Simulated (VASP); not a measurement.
VASP ran on this input.

### INCAR
```
ISMEAR=0   ! Gaussian
PREC=Accurate
EDIFF=1E-7   ! SCF stop (eV)
LCHARG=F
SYSTEM=CdS
ISIF=2   ! forces and stress, cell fixed
LWAVE=F
LASPH=T
LREAL=F   ! projection in real space or not
GGA=PE   ! PBE
LMAXMIX=4
ALGO=Normal
NELM=100   ! most electronic steps
SIGMA=0.05   ! width (eV)
ENCUT=480
```

KPOINTS:
```
Automatic mesh
0
Gamma
6 6 4
0 0 0
```

POSCAR:
```
CdS
1
    2.0980360424    -3.6339048429     0.0000000000
    2.0980360424     3.6339048429     0.0000000000
    0.0000000000     0.0000000000     6.8148994377
Cd S
2 2
Direct
  0.6428351883   0.3095011883   0.5000029639
  0.3333330000   0.6666670000   0.0000029639
  0.6666670000   0.3333330000   0.8769970361
  0.3333330000   0.6666670000   0.3769970361
```

POTCAR, in this order: Cd S (PBE.64 set). Program: vasp_std.

**Question.** Write an equivalent input for Quantum ESPRESSO's pw.x.

**Answer.** One equivalent input (not run):
```
&CONTROL
  calculation = 'scf'
  pseudo_dir = './pseudo'
  outdir = './out'
  tprnfor = .true.
  tstress = .true.
/
&SYSTEM
  ibrav = 0
  nat = 4
  ntyp = 2
  ecutwfc = 102
  occupations = 'smearing'
  smearing = 'gaussian'
  degauss = 0.003675
  input_dft = 'pbe'
/
&ELECTRONS
  conv_thr = 7.3e-09
  electron_maxstep = 100
/
ATOMIC_SPECIES
  Cd 112.414 Cd.upf
  S 32.060 S.upf
CELL_PARAMETERS angstrom
     2.0980360   -3.6339048    0.0000000
     2.0980360    3.6339048    0.0000000
     0.0000000    0.0000000    6.8148994
ATOMIC_POSITIONS crystal
  Cd   0.6428352  0.3095012  0.5000030
  Cd   0.3333330  0.6666670  0.0000030
  S    0.6666670  0.3333330  0.8769970
  S    0.3333330  0.6666670  0.3769970
K_POINTS automatic
  6 6 4 0 0 0
```
The two are equivalent in intent, not identical: the potentials are each code's own (VASP's PAW set, PseudoDojo norm-conserving files in pw.x), so ENCUT and ecutwfc are chosen apart and not converted; conv_thr bounds pw.x's estimated SCF error, while EDIFF bounds the energy change between steps.

The compound is CdS in the wurtzite structure. This cell was strained or had an atom moved on purpose.
